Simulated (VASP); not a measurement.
Calculation: PBE GGA, VASP's PBE PAW potentials (set 64) (plane waves; VASP). Each cell was relaxed at this level, without spin-orbit coupling.

### Question
Which of these comes out without a gap?
A) GaN, P6_3mc (186)
B) SnO2, P4_2/mnm (136)
C) SrTe, Fm-3m (225)
D) Sb, R-3m (166)

### Answer
D, Sb, R-3m (166). The others have gaps of 0.64 eV (SnO2, P4_2/mnm (136)), 1.77 eV (SrTe, Fm-3m (225)), 1.72 eV (GaN, P6_3mc (186)).
